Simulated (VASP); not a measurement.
# CaBeBC (P3m1) in VASP: settings compared, part 2 of 2

VASP 6.6.1. The steps go on from the part before.

## Step 3: Relaxation of cell and atoms, PBE+D4

INCAR

```
  PREC = Accurate
  ENCUT = 600
  EDIFF = 1E-6
  ISMEAR = -1
  SIGMA = 0.05
  LREAL = False
  LASPH = True
  NELM = 60
  ALGO = Normal
  ISIF = 3
  LWAVE = False
  LCHARG = False
  GGA = PE
  IVDW = 13
  IBRION = 2
  NSW = 40
  EDIFFG = -0.01
```

KPOINTS

```
regular mesh
0
Gamma
  7 7 4
```

POSCAR

```
CaBeBC
1.0
    3.3087300000      0.0000000000      0.0000000000
   -1.6543600000      2.8654400000      0.0000000000
    0.0000000000      0.0000000000      5.1304400000
Ca Be B C
1 1 1 1
Direct
    0.3333300000      0.6666700000      0.5285500000
    0.0000000000      0.0000000000      0.9787300000
    0.6666700000      0.3333300000      0.1480200000
    0.6666700000      0.3333300000      0.8683300000
```

Potentials or basis: VASP PAW PBE potentials, release 64 (Ca_sv, Be, B, C).

The run is started by

```console
> cat potpaw_PBE.64/Ca_sv/POTCAR potpaw_PBE.64/Be/POTCAR potpaw_PBE.64/B/POTCAR potpaw_PBE.64/C/POTCAR > POTCAR
> mpirun -np 1 vasp_std > vasp.out
```

OUTCAR:

```text
PREC = Accurate
   ENCUT = 600
   EDIFF = 1E-6
   ISMEAR = -1
   LREAL = False
   LASPH = True
   NELM = 60
   ISIF = 3
   GGA = PE
   IVDW = 13
   IBRION = 2
   NSW = 40
   EDIFFG = -0.01

 ion  position               nearest neighbor table
   1  0.333  0.667  0.529-   4 2.59   4 2.59   4 2.59
   2  0.000  0.000  0.979-   4 1.99   4 1.99   4 1.99   3 2.10   3 2.10   3 2.10
   3  0.667  0.333  0.148-   4 1.43   2 2.10   2 2.10   2 2.10
   4  0.667  0.333  0.868-   3 1.43   2 1.99   2 1.99   2 1.99   1 2.59   1 2.59   1 2.59

  LATTYP: Found a hexagonal cell.
 ALAT       =     3.3087300000
 C/A-ratio  =     1.5505768074

  Lattice vectors:

 A1 = (   3.3087300000,   0.0000000000,   0.0000000000)
 A2 = (  -1.6543600000,   2.8654400000,   0.0000000000)
 A3 = (   0.0000000000,   0.0000000000,   5.1304400000)

Analysis of symmetry for initial positions (statically):
=====================================================================
 Subroutine PRICEL returns:
 Original cell was already a primitive cell.

 Routine SETGRP: Setting up the symmetry group for a
 hexagonal supercell.

 Subroutine GETGRP returns: Found  2 space group operations
 (whereof  2 operations were pure point group operations)
 out of a pool of 24 trial point group operations.

The static configuration has the point symmetry C_1h.

Analysis of symmetry for dynamics (positions and initial velocities):
=====================================================================
 Subroutine PRICEL returns:
 Original cell was already a primitive cell.

 Routine SETGRP: Setting up the symmetry group for a
 hexagonal supercell.

 Subroutine GETGRP returns: Found  2 space group operations
 (whereof  2 operations were pure point group operations)
 out of a pool of 24 trial point group operations.

The dynamic configuration has the point symmetry C_1h.

 Subroutine INISYM returns: Found  2 space group operations
 (whereof  2 operations are pure point group operations),
 and found     1 'primitive' translations

----------------------------------------------------------------------------------------

                                     Primitive cell

  volume of cell :      48.6415

  direct lattice vectors                    reciprocal lattice vectors
     3.308730000  0.000000000  0.000000000     0.302230765  0.174492744  0.000000000
    -1.654360000  2.865440000  0.000000000     0.000000000  0.348986543  0.000000000
     0.000000000  0.000000000  5.130440000     0.000000000  0.000000000  0.194915056

  length of vectors
     3.308730000  3.308723833  5.130440000     0.348985893  0.348986543  0.194915056

  position of ions in fractional coordinates (direct lattice)
     0.333330000  0.666670000  0.528550000
     0.000000000  0.000000000  0.978730000
     0.666670000  0.333330000  0.148020000
     0.666670000  0.333330000  0.868330000

  ion indices of the primitive-cell ions
   primitive index   ion index
                 1           1
                 2           2
                 3           3
                 4           4

----------------------------------------------------------------------------------------

 KPOINTS: regular mesh

Automatic generation of k-mesh.
 Grid dimensions read from file:
 generate k-points for:    7    7    4

 Generating k-lattice:

  Cartesian coordinates                     Fractional coordinates (reciprocal lattice)
     0.043175824  0.024927535  0.000000000     0.142857143  0.000000000  0.000000000
     0.000000000  0.049855220  0.000000000     0.000000000  0.142857143  0.000000000
     0.000000000  0.000000000  0.048728764     0.000000000  0.000000000  0.250000000

  Length of vectors
     0.049855128  0.049855220  0.048728764

  Shift w.r.t. Gamma in fractional coordinates (k-lattice)
     0.000000000  0.000000000  0.000000000

 Subroutine IBZKPT returns following result:
 ===========================================

 Found     60 irreducible k-points:

 Following reciprocal coordinates:
            Coordinates               Weight
  0.000000  0.000000  0.000000      1.000000
  0.142857  0.000000  0.000000      4.000000
 -0.142857  0.142857  0.000000      2.000000
  0.285714 -0.000000  0.000000      4.000000
 -0.285714  0.285714  0.000000      2.000000
  0.428571 -0.000000  0.000000      4.000000
[... 16 lines left out ...]
  0.000000  0.285714  0.250000      4.000000
 -0.285714  0.285714  0.250000      2.000000
 [... further k-points ...]
   k-points           NKPTS =     60   k-points in BZ     NKDIM =     60   number of bands    NBANDS=     13
   number of dos      NEDOS =    301   number of ions     NIONS =      4
   total plane-waves  NPLWV =  32928
   dimension x,y,z NGX =    28 NGY =   28 NGZ =   42
   dimension x,y,z NGXF=    56 NGYF=   56 NGZF=   84
   ions per type =               1   1   1   1
   NGX,Y,Z   is equivalent  to a cutoff of  14.07, 14.07, 13.61 a.u.
   NGXF,Y,Z  is equivalent  to a cutoff of  28.14, 28.14, 27.22 a.u.
 SYSTEM =  unknown system
   PREC   = accura    normal or accurate (medium, high low for compatibility)
   ISTART =      0    job   : 0-new  1-cont  2-samecut
   ICHARG =      2    charge: 1-file 2-atom 10-const
   ISPIN  =      1    spin polarized calculation?
   LNONCOLLINEAR =      F non collinear calculations
   LSORBIT =      F    spin-orbit coupling
   LASPH  =      T    aspherical Exc in radial PAW
   ENCUT  =  600.0 eV  44.10 Ry    6.64 a.u.   6.61  6.61 10.25*2*pi/ulx,y,z
   NELM   =     60;   NELMIN=  2; NELMDL= -5     # of ELM steps
   EDIFF  = 0.1E-05   stopping-criterion for ELM
   LREAL  =      F    real-space projection
   EDIFFG = -.1E-01   stopping-criterion for IOM
   NSW    =     40    number of steps for IOM
   IBRION =      2    ionic relax: 0-MD 1-quasi-New 2-CG
   NFREE  =      1    steps in history (QN), initial steepest desc. (CG)
   ISIF   =      3    stress and relaxation
   ISYM   =      2    0-nonsym 1-usesym 2-fastsym
   POTIM  = 0.5000    time-step for ionic-motion
   TEBEG  =    0.0;   TEEND  =   0.0 temperature during run
   PSTRESS=    0.0 pullay stress
   NELECT =      19.0000    total number of electrons
   NUPDOWN=      -1.0000    fix difference up-down
   EMIN   =  10.00;   EMAX   =-10.00  energy-range for DOS
   EFERMI =   0.00;   METHOD = LEGACY
   ISMEAR =    -1;   SIGMA  =   0.05  broadening in eV -4-tet -1-fermi 0-gaus
   EFERMI_NEDOS =   21; number of points for ismear=-14 and -15
   IALGO  =     38    algorithm
   IMIX   =      4    mixing-type and parameters
     AMIX     =   0.40;   BMIX     =  1.00
     AMIX_MAG =   1.60;   BMIX_MAG =  1.00
  volume/ion in A,a.u.               =      12.16        82.06
  Fermi-wavevector in a.u.,A,eV,Ry     =   1.196714  2.261461 19.485227  1.432124
  Thomas-Fermi vector in A             =   2.332647
   LORBIT       =      0    0 simple, 1 ext, 2 COOP (PROOUT), +10 PAW based schemes
   GGA     = PE    functional components
   LHFCALC =     F    Hartree Fock is set to
   AEXX    =    0.0000 exact exchange contribution
   IVDW    =    13    specifies the selected vdW correction
   LEPSILON=     F    determine dielectric tensor
   LRPA    =     F    only Hartree local field effects (RPA)
 conjugate gradient relaxation of ions
 non-spin polarized calculation
  energy-cutoff  :      600.00
  volume of cell :       48.64
 maximum number of plane-waves:      1641
   NGX = 13   NGY = 13   NGZ = 21

--------------------------------------- Ionic step        1  -------------------------------------------

 number of electron      19.0000000 magnetization

 Free energy of the ion-electron system (eV)
  ---------------------------------------------------
  ext. energy  EPLUGINS =         0.00000000
  ---------------------------------------------------
  free energy    TOTEN  =       -21.56084294 eV

  energy without entropy =      -21.55539567  energy(sigma->0) =      -21.55811931

------------------------ aborting loop because EDIFF is reached ----------------------------------------

  DFT-D4 for vdW energy calculation

  Edisp (eV):   -0.67023
[... 243 lines left out ...]
--------------------------------------- Ionic step        7  -------------------------------------------

 number of electron      19.0000000 magnetization

 Free energy of the ion-electron system (eV)
  ---------------------------------------------------
  ext. energy  EPLUGINS =         0.00000000
  ---------------------------------------------------
  free energy    TOTEN  =       -21.55211237 eV

  energy without entropy =      -21.54681798  energy(sigma->0) =      -21.54946517

 E-fermi :   4.5198     XC(G=0): -10.4083

 val. band max:        4.4289718682   @ k =   0.4286  -0.0000   0.0000
 cond. band min:       4.5755580669   @ k =  -0.1429   0.4286   0.2500
 fundamental gap:      0.1465861988
 Fermi energy:         4.5198093304

 k-point     1 :       0.0000    0.0000    0.0000
  band No.  band energies     occupation
      1     -35.3191      2.00000
      2     -16.4223      2.00000
      3     -16.1214      2.00000
      4     -16.1214      2.00000
      5      -8.5034      2.00000
      6      -0.9320      2.00000
      7       0.6179      2.00000
      8       3.0976      2.00000
      9       3.0976      2.00000
     10       6.9765      0.00000
     11       9.0188      0.00000
     12       9.0189      0.00000
     13       9.2862      0.00000
[... 354 lines left out ...]
  band No.  band energies     occupation
      1     -35.2639      2.00000
      2     -16.5256      2.00000
      3     -16.3366      2.00000
      4     -16.2078      2.00000
      5      -7.7511      2.00000
      6      -0.8810      2.00000
      7       0.1280      2.00000
      8       2.1691      2.00000
      9       2.7004      2.00000
     10       5.1284      0.00001
     11       7.1959      0.00000
     12       8.1969      0.00000
     13       9.3770      0.00000

 [... further k-points ...]

------------------------ aborting loop because EDIFF is reached ----------------------------------------

  DFT-D4 for vdW energy calculation

  Edisp (eV):   -0.68610
[... 27 lines left out ...]
  FREE ENERGIE OF THE ION-ELECTRON SYSTEM (eV)
  ---------------------------------------------------
  free  energy   TOTEN  =       -22.2382097369 eV

  energy  without entropy=      -22.2329153491  energy(sigma->0) =      -22.23556254

 reached required accuracy - stopping structural energy minimisation
```

CONTCAR:

```text
CaBeBC
   1.00000000000000
     3.2828446510026250    0.0000020035674544   -0.0000021410719670
    -1.6414156294802937    2.8430237763628257    0.0000021410666679
    -0.0000033168185223    0.0000019149651904    5.0983222254603788
  Ca              Be              B               C
     1     1     1     1
Direct
     0.3333320653051629    0.6666679346948106    0.5282949768906071
     0.0000011000624937    0.9999988999374929    0.9789827112126254
     0.6666684396689060    0.3333315603311134    0.1487730160757333
     0.6666683949634405    0.3333316050365797    0.8675792958210387

  0.00000000E+00  0.00000000E+00  0.00000000E+00
  0.00000000E+00  0.00000000E+00  0.00000000E+00
  0.00000000E+00  0.00000000E+00  0.00000000E+00
  0.00000000E+00  0.00000000E+00  0.00000000E+00
```

It took 2.2 min on 1 thread of Intel Xeon Platinum 8488C (Sapphire Rapids), shared host; peak memory 0.22 GiB.

What came out:

```
Free energy                            : -22.2382 eV
Relaxed volume                         : 11.90 Å³/atom
Relaxed cell                           : a = 3.283 Å, b = 3.283 Å, c = 5.098 Å, α = 90.00°, β = 90.00°, γ = 120.00°
Space group after relaxing (to 0.05 Å) : P3m1 (No. 156)
Energy gained by relaxing              : 1.8 meV/atom
Ionic steps                            : 7
Pressure after relaxing                : 0.0 GPa
Largest force after relaxing           : 0.007 eV/Å
Band gap on the k mesh                 : none (metal or under the smearing width)
Dispersion energy per atom             : -0.172 eV
```

Forces in eV/Å, atoms in the order of the input:
```
Ca   0.000  0.000 -0.007
Be   0.000  0.000  0.005
B    0.000  0.000  0.001
C    0.000  0.000  0.001
```

The path:
```
step  energy change (eV)  largest force (eV/Å)  pressure (GPa)  volume (Å³)
   1              0.0000                0.0363           -2.04        48.64
   2             -0.0065                0.2192            0.32        47.56
   3             -0.0065                0.2037            0.12        47.65
   4             -0.0020                0.5793           -0.27        47.34
   5             -0.0071                0.0127            0.02        47.57
   6             -0.0071                0.0132            0.02        47.57
   7             -0.0071                0.0068           -0.02        47.58
```

Final structure:
```
Ca Be B C
1.0
     3.28284    0.00000    0.00000
    -1.64142    2.84302    0.00000
     0.00000    0.00000    5.09832
Ca Be B C
1 1 1 1
Cartesian
  0.0000 1.8954 2.6934
  -1.6414 2.8430 4.9912
  1.6414 0.9477 0.7585
  1.6414 0.9477 4.4232
```

Levels at points of the mesh, in eV from the Fermi level:
```tsv
k point	band 5	band 6	band 7	band 8	band 9	band 10	band 11	band 12	band 13
(0.00, 0.00, 0.00)	-13.02	-5.45	-3.90	-1.42	-1.42	2.46	4.50	4.50	4.77
(0.00, 0.00, 0.50)	-12.80	-6.87	-1.66	-1.34	-1.34	1.54	3.35	3.35	5.04
```

Caveat: pairwise dispersion overbinds metals, which lowers pressure and volume.
